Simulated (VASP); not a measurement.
These are PBE GGA, VASP's PBE PAW potentials (set 64) (plane waves; VASP 6.6.1) values and carry that method's errors.

VASP ran on this input.

POSCAR:
```
TiN on Cu
1.0
  5.1929180000   0.0000000000   0.0000000000
 -2.5964590000   4.4971990000   0.0000000000
  0.0000000000   0.0000000000  29.4726160000
Cu N Ti
16 9 9
Cart
  0.0000000000   0.0000000000   7.4913278961
  0.0002472847   1.4974559667   9.5777218276
  1.3064796952   0.7546569983  11.6341816727
  0.0000000000   0.0000000000  13.5794352427
 -1.2966759332   2.2497653170   7.4837050456
 -1.2997425678   3.7482568618   9.5777218276
 -0.0000025965   2.9981341657  11.6387719649
  3.8945633182   2.2442713611  13.7256310480
  0.0002328437   4.4952706631   7.4837050456
  2.5964615965   1.4990648343   9.5611847310
  3.8861234374   0.7541206273  11.6341816727
  2.5927733127   0.0022724801  13.7256310480
  1.2964430895   2.2493620199   7.4837050456
  1.2995030725   3.7486806743   9.5777218276
  2.5967660772   2.9884258720  11.6341816727
  1.3020403691   2.2506551589  13.7256310480
  1.7302601480   0.0001442193  21.8097214750
  0.0000000000   0.0000000000  19.4902626438
  0.8683272258   1.5057091022  17.0648893692
  1.7314538236   2.9986776163  21.8097214750
 -0.0000025965   2.9981341657  19.4883145216
  0.8583130806   4.4963379006  17.0648893692
  4.3276630284   1.4983771644  21.8097214750
  2.5964615965   1.4990648343  19.4873087568
 -1.7266403064   2.9923509972  17.0648893692
  0.8648331005   1.4976804341  20.9869570273
 -0.8632771587   4.4971506371  18.3521031969
  0.0000000000   0.0000000000  15.9586054142
  3.4634721737   0.0001272334  20.9869570273
  1.7298261959   2.9962436467  18.3521031969
 -0.0000025965   2.9981341657  15.9275663906
  3.4610717258   2.9993913325  20.9869570273
 -0.8665490372   1.5010037162  18.3521031969
  2.5964615965   1.4990648343  15.9220191137
```

INCAR:
```
LREAL = Auto   # projection in real space or not
GGA = PE   # PBE
DIPOL = 0.5 0.5 0.5
ISMEAR = 1   # Methfessel-Paxton
IDIPOL = 3
LVHAR = .TRUE.
NELMIN = 4
SYSTEM = TiN on Cu
EDIFF = 1E-6   # SCF stop (eV)
PREC = Normal
LDIPOL = .TRUE.
LMAXMIX = 4   # l cut-off of mixed one-centre charges
LWAVE = .FALSE.
LORBIT = 11   # lm-projected
SIGMA = 0.1   # width (eV)
LASPH = .TRUE.   # aspherical one-centre terms
LCHARG = .FALSE.
ENCUT = 450
ALGO = Normal
NELM = 100
SYMPREC = 1E-4
```

File KPOINTS:
```
Automatic mesh
0
gamma
  5 5 1
```

POTCAR, in this order: Cu N Ti (PBE.64 set). Program: vasp_std. Read from the step before: WAVECAR.

The resulting files:

### OSZICAR
```
       N       E                     dE             d eps       ncg     rms          rms(c)
DAV:   1    -0.225313551560E+03   -0.22531E+03   -0.44756E-02  2944   0.317E+00    0.800E-01
DAV:   2    -0.229153379553E+03   -0.38398E+01   -0.99448E+00  2816   0.466E+01    0.731E+00
DAV:   3    -0.225276018019E+03    0.38774E+01   -0.64778E+00  2744   0.427E+01    0.617E-01
DAV:   4    -0.225289764445E+03   -0.13746E-01   -0.24034E-01  2520   0.363E+00    0.359E-01
DAV:   5    -0.225290748759E+03   -0.98431E-03   -0.32738E-02  2416   0.124E+00    0.226E-01
DAV:   6    -0.225290298183E+03    0.45058E-03   -0.64298E-03  2104   0.105E+00    0.136E-01
DAV:   7    -0.225289886247E+03    0.41194E-03   -0.28982E-03  2512   0.438E-01    0.768E-02
DAV:   8    -0.225289986410E+03   -0.10016E-03   -0.14183E-03  2064   0.294E-01    0.688E-02
DAV:   9    -0.225289897844E+03    0.88566E-04   -0.37142E-04  2184   0.321E-01    0.298E-02
DAV:  10    -0.225289889950E+03    0.78940E-05   -0.56255E-05  2744   0.980E-02    0.157E-02
DAV:  11    -0.225289893897E+03   -0.39475E-05   -0.41160E-05  2320   0.671E-02    0.128E-02
DAV:  12    -0.225289892853E+03    0.10443E-05   -0.14820E-05  2192   0.624E-02    0.900E-03
DAV:  13    -0.225289892282E+03    0.57088E-06   -0.74383E-06  2048   0.296E-02
   1 F= -.22528989E+03 E0= -.22528973E+03  d E =-.500448E-03
```

File OUTCAR:
```
------------------------ aborting loop because EDIFF is reached ----------------------------------------
  FORCE on cell =-STRESS in cart. coord.  units (eV):
  Direction    XX          YY          ZZ          XY          YZ          ZX
  --------------------------------------------------------------------------------------
  Total       -0.5617950     -0.5617951      3.8081042     -0.0000052      0.0000000     -0.0000000
  in kB       -1.3077244     -1.3077244      8.8643552     -0.0000121      0.0000000     -0.0000000
  external PRESSURE =       2.0829688 kB  Pullay stress =       0.0000000 kB
  volume of cell :      688.29
      direct lattice vectors                 reciprocal lattice vectors
     5.192918000  0.000000000  0.000000000     0.192569958  0.111180315  0.000000000
    -2.596459000  4.497199000  0.000000000     0.000000000  0.222360629  0.000000000
     0.000000000  0.000000000 29.472616000     0.000000000  0.000000000  0.033929801
 POSITION                                       TOTAL-FORCE (eV/Angst)
 -----------------------------------------------------------------------------------
      0.00000      0.00000      7.49133        -0.000000     -0.000000      0.104969
      0.00025      1.49746      9.57772         0.001265      0.014913     -0.103454
      1.30648      0.75466     11.63418         0.095011      0.054103     -0.275182
      0.00000      0.00000     13.57944        -0.000000     -0.000000     -0.209368
     -1.29668      2.24977      7.48371        -0.023562     -0.008742      0.110427
     -1.29974      3.74826      9.57772         0.012282     -0.008551     -0.103454
     -0.00000      2.99813     11.63877        -0.000000     -0.000000     -0.152384
      3.89456      2.24427     13.72563         0.002817     -0.009026      0.004447
      0.00023      4.49527      7.48371         0.004210      0.024776      0.110427
      2.59646      1.49906      9.56118        -0.000000     -0.000000     -0.099557
      3.88612      0.75412     11.63418        -0.094360      0.055231     -0.275182
      2.59277      0.00227     13.72563        -0.009226      0.002073      0.004447
      1.29644      2.24936      7.48371         0.019351     -0.016034      0.110427
      1.29950      3.74868      9.57772        -0.013547     -0.006361     -0.103454
      2.59677      2.98843     11.63418        -0.000652     -0.109334     -0.275182
      1.30204      2.25066     13.72563         0.006408      0.006953      0.004447
      1.73026      0.00014     21.80972         0.013496     -0.002463     -0.089955
      0.00000      0.00000     19.49026        -0.000000     -0.000000     -0.018683
      0.86833      1.50571     17.06489        -0.040002     -0.093527      0.191469
      1.73145      2.99868     21.80972        -0.008881     -0.010457     -0.089955
     -0.00000      2.99813     19.48831        -0.000000     -0.000000      0.011397
      0.85831      4.49634     17.06489         0.100998      0.012121      0.191469
      4.32766      1.49838     21.80972        -0.004615      0.012919     -0.089955
      2.59646      1.49906     19.48731        -0.000000     -0.000000      0.019723
     -1.72664      2.99235     17.06489        -0.060996      0.081407      0.191469
      0.86483      1.49768     20.98696         0.003588      0.020508      0.415178
     -0.86328      4.49715     18.35210        -0.033861      0.006783     -0.425000
      0.00000      0.00000     15.95861        -0.000000     -0.000000      0.151151
      3.46347      0.00013     20.98696        -0.019554     -0.007147      0.415178
      1.72983      2.99624     18.35210         0.022805      0.025933     -0.425000
     -0.00000      2.99813     15.92757        -0.000000     -0.000000      0.351843
      3.46107      2.99939     20.98696         0.015967     -0.013361      0.415178
     -0.86655      1.50100     18.35210         0.011056     -0.032716     -0.425000
      2.59646      1.49906     15.92202        -0.000000     -0.000000      0.357118
 -----------------------------------------------------------------------------------
    total drift:                               -0.000009      0.000027     -0.029161
  FREE ENERGIE OF THE ION-ELECTRON SYSTEM (eV)
  ---------------------------------------------------
  free  energy   TOTEN  =      -225.2898922818 eV

  energy  without entropy=     -225.2893918338  energy(sigma->0) =     -225.28972547

 total charge

# of ion       s       p       d       tot
------------------------------------------
    1        0.439   0.275   9.183   9.897
    2        0.437   0.353   9.184   9.974
    3        0.449   0.374   9.171   9.993
    4        0.462   0.382   9.169  10.013
    5        0.444   0.270   9.188   9.902
    6        0.437   0.353   9.184   9.974
    7        0.447   0.362   9.172   9.981
    8        0.463   0.379   9.140   9.981
    9        0.444   0.270   9.188   9.902
   10        0.430   0.365   9.173   9.969
   11        0.449   0.374   9.171   9.993
   12        0.463   0.379   9.140   9.981
   13        0.444   0.270   9.188   9.902
   14        0.437   0.353   9.184   9.974
   15        0.449   0.374   9.171   9.993
   16        0.463   0.379   9.140   9.981
   17        1.305   2.398   0.000   3.703
   18        1.261   2.447   0.000   3.708
   19        1.263   2.464   0.000   3.727
   20        1.305   2.398   0.000   3.703
   21        1.261   2.447   0.000   3.708
   22        1.263   2.464   0.000   3.727
   23        1.305   2.398   0.000   3.703
   24        1.261   2.447   0.000   3.709
   25        1.263   2.464   0.000   3.727
   26        0.558   0.956   2.850   4.364
   27        0.493   0.897   2.750   4.140
   28        0.477   0.756   2.695   3.928
   29        0.558   0.956   2.850   4.364
   30        0.493   0.897   2.750   4.140
   31        0.485   0.788   2.662   3.935
   32        0.558   0.956   2.850   4.364
   33        0.493   0.897   2.750   4.140
   34        0.483   0.783   2.660   3.927
--------------------------------------------------
tot         23.244  35.323 171.562 230.129
```
(Selected blocks of OUTCAR.)

This is a single-point run: its SCF cycle converged, but the atoms were held fixed and are not relaxed, with forces up to 0.43 eV/Å left.  At this cut-off the stress carries a Pulay error, which pulls relaxed volumes low.

The cell is a stack of two materials on one in-plane lattice.
